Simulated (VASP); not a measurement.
## NaCuCl3 with PBE + D3: from relaxation to properties

What structure does NaCuCl3 take at this level, and what are its properties? The steps: rough relaxation of the start cell, relaxing cell and atoms (PBE + D3), single point with fields (PBE + D3), bands along the symmetry lines (PBE + D3), density of states (PBE + D3), bands along the symmetry lines (HSE06), band structure (r2SCAN) and self-consistent run (PBE + D3), changed input. The cell is invented: it takes the structure of a Materials Project entry for TlCuCl3 (space group 221 there), with some of its atoms replaced by other elements, volume scaled by an estimate. It may not be a known or stable phase.

Calculated with VASP 6.6.1; PBE with D3, no spin polarisation; plane waves and PAW (Cu, Cl, Na_pv), in the first sound run; inputs show where later runs differ.

## (1) Set-up

Before any relaxation, the start is as follows. The structure is cubic, space group Pm-3m (No. 221). The conventional cell has a = 4.674 Å, b = 4.674 Å, c = 4.674 Å, α = 90.00°, β = 90.00°, γ = 90.00°. Cu has 6 Cl at 2.34 Å nearest. Nearest to Cl lie 2 Cu at 2.34 Å and 4 Na at 3.31 Å. Nearest to Na lie 12 Cl at 3.31 Å. It derives from TlCuCl3. it takes the structure of a Materials Project entry for TlCuCl3 (space group 221 there), with some of its atoms replaced by other elements, volume scaled by an estimate. Farther neighbours and most contacts between anions are not listed.

## (2) Rough relaxation of the start cell

The start is only an estimate, so a cheap relaxation brings it near a minimum before any careful run. PBE, the usual starting point, adds the gradient of the density. A dispersion term adds the long-range attraction that semilocal functionals lack. D3 makes the C6 coefficients depend on coordination; zero damping switches the term off at short range.

The input, INCAR:

```
SYSTEM = NaCuCl3
PREC = Normal
ENCUT = 400
EDIFF = 1E-05
NELM = 60
ISMEAR = -1
SIGMA = 0.05
LREAL = .FALSE.
ALGO = Fast
GGA = PE
IVDW = 11
NBANDS = 25
LORBIT = 11
LWAVE = .FALSE.
LCHARG = .FALSE.
KPAR = 2
IBRION = 2
NSW = 40
ISIF = 3
EDIFFG = -0.04
```

The input, POSCAR:

```
NaCuCl3
1.0
    4.6742950000      0.0000000000      0.0000000000
    0.0000000000      4.6742950000      0.0000000000
    0.0000000000      0.0000000000      4.6742950000
Cu Cl Na
1 3 1
Direct
    0.5000000000      0.5000000000      0.5000000000
    0.0000000000      0.5000000000      0.5000000000
    0.5000000000      0.0000000000      0.5000000000
    0.5000000000      0.5000000000      0.0000000000
    0.0000000000      0.0000000000      0.0000000000
```

The input, KPOINTS:

```
Automatic mesh
0
Gamma
4 4 4
0 0 0
```

The projector-augmented-wave data sets are Cu, Cl and Na_pv (PBE family, release 64).

Launch:

```sh
$ mpirun -np 2 vasp_std
```

The program printed:

```text
[banner, memory and clock lines left out]
running    2 mpi-ranks, on    1 nodes
 distrk:  each k-point on    1 cores,    2 groups
 distr:  one band on    1 cores,    1 groups

 POSCAR found type information on POSCAR CuClNa
 POSCAR found :  3 types and       5 ions
 LDA part: xc-table for (Slater+PW92), standard interpolation
 POSCAR, INCAR and KPOINTS ok, starting setup
 FFT: planning ... GRIDC
 FFT: planning ... GRID_SOFT
 FFT: planning ... GRID
 WAVECAR not read
 entering main loop
       N       E                     dE             d eps       ncg     rms          rms(c)
DAV:   1     0.352210320099E+03    0.35221E+03   -0.15397E+04   500   0.139E+03
DAV:   2     0.260778366522E+02   -0.32613E+03   -0.31285E+03   557   0.357E+02
DAV:   3    -0.151986887479E+02   -0.41277E+02   -0.40663E+02   659   0.138E+02
DAV:   4    -0.172921839242E+02   -0.20935E+01   -0.20869E+01   688   0.348E+01
DAV:   5    -0.173732080253E+02   -0.81024E-01   -0.80997E-01   752   0.579E+00    0.124E+01
RMM:   6    -0.160587954340E+02    0.13144E+01   -0.24638E+01   504   0.559E+01    0.897E+00
RMM:   7    -0.150200467421E+02    0.10387E+01   -0.78345E+00   536   0.338E+01    0.388E+00
RMM:   8    -0.150787124391E+02   -0.58666E-01   -0.15866E+00   590   0.527E+00    0.162E+00
RMM:   9    -0.150604472981E+02    0.18265E-01   -0.20982E-01   559   0.432E+00    0.883E-01
RMM:  10    -0.150583928479E+02    0.20545E-02   -0.71190E-02   576   0.264E+00    0.132E-01
RMM:  11    -0.150606774330E+02   -0.22846E-02   -0.30581E-02   671   0.947E-01    0.125E-01
RMM:  12    -0.150610647782E+02   -0.38735E-03   -0.42140E-03   652   0.354E-01    0.904E-02
RMM:  13    -0.150608959206E+02    0.16886E-03   -0.71503E-04   554   0.268E-01    0.309E-02
RMM:  14    -0.150609130248E+02   -0.17104E-04   -0.33181E-04   568   0.123E-01    0.701E-03
RMM:  15    -0.150609158752E+02   -0.28504E-05   -0.58314E-05   415   0.542E-02
   1 F= -.16314236E+02 E0= -.16307945E+02  d E =-.163142E+02
 curvature:   0.00 expect dE= 0.000E+00 dE for cont linesearch  0.000E+00
 trial: gam= 0.00000 g(F)=  0.000E+00 g(S)=  0.609E-01 ort = 0.000E+00 (trialstep = 0.100E+01)
 search vector abs. value=  0.609E-01
 bond charge predicted
       N       E                     dE             d eps       ncg     rms          rms(c)
DAV:   1    -0.157324927168E+02   -0.67158E+00   -0.12671E+01   551   0.678E+01    0.582E+00
RMM:   2    -0.152977512046E+02    0.43474E+00   -0.28127E+00   518   0.206E+01    0.256E+00
RMM:   3    -0.151451064047E+02    0.15264E+00   -0.73634E-01   524   0.102E+01    0.152E+00
RMM:   4    -0.151344665734E+02    0.10640E-01   -0.44979E-01   585   0.497E+00    0.869E-01
RMM:   5    -0.151460805112E+02   -0.11614E-01   -0.74055E-02   639   0.141E+00    0.132E+00
RMM:   6    -0.151361306753E+02    0.99498E-02   -0.16847E-02   537   0.162E+00    0.871E-01
RMM:   7    -0.151318289993E+02    0.43017E-02   -0.96143E-03   565   0.657E-01    0.479E-01
RMM:   8    -0.151316559694E+02    0.17303E-03   -0.17218E-03   671   0.294E-01    0.395E-01
RMM:   9    -0.151317004042E+02   -0.44435E-04   -0.26225E-04   570   0.111E-01    0.379E-01
RMM:  10    -0.151315845971E+02    0.11581E-03   -0.66694E-05   456   0.655E-02    0.354E-01
RMM:  11    -0.151307359461E+02    0.84865E-03   -0.20509E-03   713   0.236E-01    0.954E-02
RMM:  12    -0.151307530127E+02   -0.17067E-04   -0.73762E-05   424   0.867E-02    0.970E-02
RMM:  13    -0.151307337395E+02    0.19273E-04   -0.29453E-05   355   0.435E-02    0.827E-02
RMM:  14    -0.151307239664E+02    0.97731E-05   -0.13066E-05   306   0.354E-02
   2 F= -.16344360E+02 E0= -.16337801E+02  d E =-.301240E-01
 trial-energy change:   -0.030124  1 .order   -0.029267   -0.060931    0.002396
 step:   0.9649(harm=  0.9622)  dis= 0.00000  next Energy=   -16.344402 (dE=-0.302E-01)
 reached required accuracy - stopping structural energy minimisation
```

Wall time 5.4 s (2 MPI ranks of AMD EPYC 9R45, shared host); peak memory 0.25 GiB.

The logs omit lines about the potential files and the build; timing stands in the text.

OUTCAR, selected parts (step 2):

```text
ion  position               nearest neighbor table
   1  0.500  0.500  0.500-   2 2.34   3 2.34   4 2.34   4 2.34   3 2.34   2 2.34
   2  0.000  0.500  0.500-   1 2.34   1 2.34
   3  0.500  0.000  0.500-   1 2.34   1 2.34
   4  0.500  0.500  0.000-   1 2.34   1 2.34
   5  0.000  0.000  0.000-

  LATTYP: Found a simple cubic cell.
 ALAT       =     4.6742950000

 Subroutine GETGRP returns: Found 48 space group operations
 (whereof 48 operations were pure point group operations)

The static configuration has the point symmetry O_h .

 Found     10 irreducible k-points:

   k-points           NKPTS =     10   k-points in BZ     NKDIM =     10   number of bands    NBANDS=     25

   dimension x,y,z NGX =    24 NGY =   24 NGZ =   24
   dimension x,y,z NGXF=    48 NGYF=   48 NGZF=   48

   ENCUT  =  400.0 eV  29.40 Ry    5.42 a.u.   7.62  7.62  7.62*2*pi/ulx,y,z

   NELECT =      39.0000    total number of electrons

 k-points in reciprocal lattice and weights: Automatic mesh
   0.00000000  0.00000000  0.00000000       0.016
   0.25000000  0.00000000  0.00000000       0.094
   0.50000000  0.00000000  0.00000000       0.047
   0.25000000  0.25000000  0.00000000       0.188
   0.50000000  0.25000000  0.00000000       0.188
   0.50000000  0.50000000  0.00000000       0.047
   0.25000000  0.25000000  0.25000000       0.125
   0.50000000  0.25000000  0.25000000       0.188
   0.50000000  0.50000000  0.25000000       0.094
   0.50000000  0.50000000  0.50000000       0.016

 Edisp (eV)   -1.25332

 average (electrostatic) potential at core
       1 -69.0917       2 -92.8524       3 -92.8524       4 -92.8524       5 -47.1455

 E-fermi :   1.8014

 k-point     1 :       0.0000    0.0000    0.0000
  band No.  band energies     occupation
    ...
     16       0.1765      2.00000
     17       0.1765      2.00000
     18       0.5198      2.00000
     19       0.5198      2.00000
     20       0.5198      2.00000
     21       4.5184      0.00000
     22       5.5421      0.00000
     23       9.3739      0.00000
     24       9.3739      0.00000
     25      10.4159      0.00000

 k-point     2 :       0.2500    0.0000    0.0000
  band No.  band energies     occupation
    ...
     16       0.3346      2.00000
     17       0.3346      2.00000
     18       0.5658      2.00000
     19       0.5658      2.00000
     20       0.6402      2.00000
     21       5.5673      0.00000
     22       6.4748      0.00000
     23       9.1575      0.00000
     24      10.2438      0.00000
     25      10.5752      0.00000

 k-point     3 :       0.5000    0.0000    0.0000
  band No.  band energies     occupation
    ...
     16       0.3987      2.00000
     17       0.3987      2.00000
     18       0.6230      2.00000
     19       0.6230      2.00000
     20       0.7602      2.00000
     21       7.5306      0.00000
     22       7.6398      0.00000
     23       8.1302      0.00000
     24      10.6554      0.00000
     25      10.7448      0.00000

 Edisp (eV)   -1.21364

  Total      -0.05705    -0.05705    -0.05705     0.00000     0.00000    -0.00000
  in kB      -0.85843    -0.85843    -0.85843     0.00000     0.00000    -0.00000
  external pressure =       -0.86 kB  Pullay stress =        0.00 kB

  energy-cutoff  :      400.00
  volume of cell :      106.48
      direct lattice vectors                 reciprocal lattice vectors
     4.739729123  0.000000000  0.000000000     0.210982521 -0.000000000  0.000000000
     0.000000000  4.739729123  0.000000000    -0.000000000  0.210982521  0.000000000
    -0.000000000 -0.000000000  4.739729123    -0.000000000 -0.000000000  0.210982521

 POSITION                                       TOTAL-FORCE (eV/Angst)
 -----------------------------------------------------------------------------------
      2.36986      2.36986      2.36986        -0.000000     -0.000000      0.000000
      0.00000      2.36986      2.36986        -0.000000      0.000000      0.000000
      2.36986     -0.00000      2.36986         0.000000      0.000000      0.000000
      2.36986      2.36986      0.00000         0.000000      0.000000      0.000000
      0.00000      0.00000      0.00000         0.000000      0.000000      0.000000
 -----------------------------------------------------------------------------------
    total drift:                                0.000000     -0.000000     -0.000000

  FREE ENERGIE OF THE ION-ELECTRON SYSTEM (eV)
  ---------------------------------------------------
  free  energy   TOTEN  =       -16.3443596660 eV

  energy  without entropy=      -16.3312417068  energy(sigma->0) =      -16.33780069

 reached required accuracy - stopping structural energy minimisation

 total charge
# of ion       s       p       d       tot
------------------------------------------
    1        0.315   0.320   9.147   9.782
    2        1.602   3.517   0.000   5.119
    3        1.602   3.517   0.000   5.119
    4        1.602   3.517   0.000   5.119
    5        0.017   5.955   0.000   5.972
--------------------------------------------------
tot          5.138  16.827   9.147  31.112

[... 3 further parts left out ...]
```

CONTCAR:

```
NaCuCl3
   1.00000000000000
     4.7397291233431451    0.0000000000000000    0.0000000000000000
     0.0000000000000000    4.7397291233431451    0.0000000000000000
    -0.0000000000000000   -0.0000000000000000    4.7397291233431451
  Cu              Cl              Na
     1     3     1
Direct
     0.5000000000000000    0.5000000000000000    0.5000000000000000
     0.0000000000000000    0.5000000000000000    0.5000000000000000
     0.5000000000000000    0.0000000000000000    0.5000000000000000
     0.5000000000000000    0.5000000000000000    0.0000000000000000
     0.0000000000000000    0.0000000000000000    0.0000000000000000
```

This run has no spin polarisation, although Cu can carry a moment. Its electron count is odd, so without a moment it is a metal by construction. The k-mesh is coarse for a metal. LASPH is off, so gradient terms of the non-spherical density inside the spheres are left out; for open d or f shells this can shift gaps and moments. This relaxation is a rough one on cheap settings, only to bring the start near its minimum. Oxides and halides of Cu are often magnetic insulators, and a metal at this level, without U or exact exchange, may be an artefact. The run keeps the 48 symmetry operations of its start, so it cannot find a distortion of lower symmetry.

Step by step:

```csv
step,energy less that of the first step (eV),largest force (eV/Å),pressure (GPa),volume (Å³)
1,0.0000,0.0000,2.28,102.13
2,-0.0301,0.0000,-0.09,106.48
```

```csv
"conventional cell, symmetrised",before,after,change
a (Å),4.674,4.740,+1.4 %
b (Å),4.674,4.740,+1.4 %
c (Å),4.674,4.740,+1.4 %
volume (Å³/atom),20.43,21.30,+4.3 %
```

Final coordinates:

```xyz
5
Lattice="4.7397 0.0000 0.0000 0.0000 4.7397 0.0000 0.0000 0.0000 4.7397" Properties=species:S:1:pos:R:3 pbc="T T T"
Cu    2.3699    2.3699    2.3699
Cl    0.0000    2.3699    2.3699
Cl    2.3699    0.0000    2.3699
Cl    2.3699    2.3699    0.0000
Na    0.0000    0.0000    0.0000
```

This step gave:

- electrons: 39
- bands: 25
- irreducible k-points: 10
- symmetry operations: 48
- free energy (TOTEN): -16.34 eV
- energy at zero smearing: -16.34 eV
- Fermi energy: 1.801 eV
- pressure: -0.08584 GPa
- metallic: yes
- SCF cycles over all ionic steps: 29

It ends with forces that vanish by symmetry and a pressure of -0.09 GPa.

[end of part 1 of 4]

[Lines on the potential files, build, host, timing and source positions are cut from VASP's logs without a mark.]

[Logs are printed without paths, hosts, clocks, repeated set-up lines and the standing remarks that a program may print on its own settings, such as how far it seeks lower states.]

[Hosts, paths, dates, database ids (printed as entryN), source tags and the programs' standing remarks are cut or masked in the printed files.]

[A measured line is paired with the nearest computed mode of its activity, which favours agreement.]

[In band tables of VASP the shares of atoms and orbitals are scaled to a sum of 1 inside the atoms' spheres.]
